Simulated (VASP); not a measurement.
These are PBE GGA, VASP's PBE PAW potentials (set 64) (plane waves; VASP) values and carry that method's errors.

The input files of a VASP run:

KPOINTS:
```
kpoints
0
G
10 10 10
0 0 0
```

File POSCAR:
```
Ca
3.9935040
  0.0000000000   0.7140924361   0.7000513834
  0.7015776120   0.0000000000   0.7000513834
  0.7015776120   0.7140924361   0.0000000000
Ca
1
direct
  0.0000000000   0.0000000000   0.0000000000
```

### INCAR
```
! general
SYSTEM = Ca
PREC   = Accurate
ENCUT  = 400
LREAL  = F   ! projection in real space or not
LASPH  = T   ! aspherical one-centre terms
NELECT = 10.5

! electronic loop
EDIFF  = 1E-6   ! SCF stop (eV)
NELM   = 100   ! most electronic steps
ALGO   = Normal

! smearing
ISMEAR = 0   ! Gaussian
SIGMA  = 0.05

! functional
GGA    = PE   ! PBE

! ions
ISIF   = 2   ! forces and stress, cell fixed

! output
LWAVE  = F
LCHARG = F
```

POTCAR, in this order: Ca_sv (PBE.64 set). Program: vasp_std.

The run wrote:

### OSZICAR
```
       N       E                     dE             d eps       ncg     rms          rms(c)
DAV:   1     0.560628029482E+02    0.56063E+02   -0.46528E+03  3086   0.851E+02
DAV:   2     0.187759585644E+00   -0.55875E+02   -0.55569E+02  3176   0.216E+02
DAV:   3    -0.950920804461E+00   -0.11387E+01   -0.11277E+01  4895   0.318E+01
DAV:   4    -0.987236613436E+00   -0.36316E-01   -0.36257E-01  4589   0.447E+00
DAV:   5    -0.987828233047E+00   -0.59162E-03   -0.59079E-03  5009   0.374E-01    0.218E+00
DAV:   6    -0.104270152654E+01   -0.54873E-01   -0.15010E-01  3825   0.325E+00    0.136E+00
DAV:   7    -0.103643317865E+01    0.62683E-02   -0.76802E-03  3827   0.123E+00    0.472E-01
DAV:   8    -0.103531049783E+01    0.11227E-02   -0.24445E-03  5428   0.552E-01    0.447E-02
DAV:   9    -0.103535638770E+01   -0.45890E-04   -0.39429E-04  3960   0.179E-01    0.575E-02
DAV:  10    -0.103532634783E+01    0.30040E-04   -0.96642E-05  4579   0.111E-01    0.138E-02
DAV:  11    -0.103532643899E+01   -0.91162E-07   -0.45905E-06  4879   0.236E-02
   1 F= -.10353264E+01 E0= -.10342685E+01  d E =-.211594E-02
```

OUTCAR:
```
------------------------ aborting loop because EDIFF is reached ----------------------------------------
  FORCE on cell =-STRESS in cart. coord.  units (eV):
  Direction    XX          YY          ZZ          XY          YZ          ZX
  --------------------------------------------------------------------------------------
  Total        1.6725854      1.6695843      1.6745957      0.0000000      0.0000000      0.0000000
  in kB       59.9855214     59.8778911     60.0576197      0.0000000      0.0000000      0.0000000
  external PRESSURE =      59.9736774 kB  Pullay stress =       0.0000000 kB
  volume of cell :       44.67
      direct lattice vectors                 reciprocal lattice vectors
     0.000000000  2.851731000  2.795658000    -0.178459700  0.175332105  0.178848772
     2.801753000  0.000000000  2.795658000     0.178459700 -0.175332105  0.178848772
     2.801753000  2.851731000  0.000000000     0.178459700  0.175332105 -0.178848772
 POSITION                                       TOTAL-FORCE (eV/Angst)
 -----------------------------------------------------------------------------------
      0.00000      0.00000      0.00000         0.000000      0.000000      0.000000
 -----------------------------------------------------------------------------------
    total drift:                               -0.000000     -0.000000     -0.000000
  FREE ENERGIE OF THE ION-ELECTRON SYSTEM (eV)
  ---------------------------------------------------
  free  energy   TOTEN  =        -1.0353264390 eV

  energy  without entropy=       -1.0332104975  energy(sigma->0) =       -1.03426847
```
(Selected blocks of OUTCAR.)

**OUTCAR**
```
 val. band max:        1.8581971499   @ k =  -0.3000   0.1000   0.3000

 cond. band min:       1.8879226697   @ k =   0.2000   0.5000   0.1000


 Fermi energy:         1.8783646397

 k-point     1 :       0.0000    0.0000    0.0000
  band No.  band energies     occupation
      1     -40.3676      2.00000
      2     -21.3052      2.00000
      3     -21.3051      2.00000
      4     -21.3039      2.00000
      5      -2.5827      2.00000
      6       3.7853      0.00000
      7       3.8645      0.00000
      8       3.8737      0.00000
      9       4.8471      0.00000

 k-point     2 :       0.1000    0.0000    0.0000
  band No.  band energies     occupation
      1     -40.3665      2.00000
      2     -21.3162      2.00000
      3     -21.3065      2.00000
      4     -21.3060      2.00000
      5      -2.4189      2.00000
      6       3.6485      0.00000
      7       3.8765      0.00000
      8       3.9307      0.00000
      9       4.8004      0.00000

 k-point     3 :       0.2000    0.0000    0.0000
  band No.  band energies     occupation
      1     -40.3638      2.00000
      2     -21.3458      2.00000
      3     -21.3105      2.00000
      4     -21.3102      2.00000
      5      -1.9428      2.00000
      6       3.1801      0.00000
      7       3.9470      0.00000
      8       4.0241      0.00000
      9       4.8072      0.00000

 k-point     4 :       0.3000    0.0000    0.0000
  band No.  band energies     occupation
      1     -40.3605      2.00000
      2     -21.3820      2.00000
      3     -21.3161      2.00000
      4     -21.3148      2.00000
      5      -1.2007      2.00000
      6       2.5495      0.00000
      7       3.8643      0.00000
      8       3.9622      0.00000
      9       5.0560      0.00000

 k-point     5 :       0.4000    0.0000    0.0000
  band No.  band energies     occupation
      1     -40.3578      2.00000
      2     -21.4111      2.00000
      3     -21.3206      2.00000
...
```

The cell is charged, with a uniform compensating background.

The compound is Ca in the fcc structure. The cell was not relaxed at this level, and its lattice is slightly strained from cubic to orthorhombic (Fmmm). The run is one of a series of settings (ISMEAR = 0, NELECT = 10.5, SIGMA = 0.05 against the base run), some of them coarse on purpose.
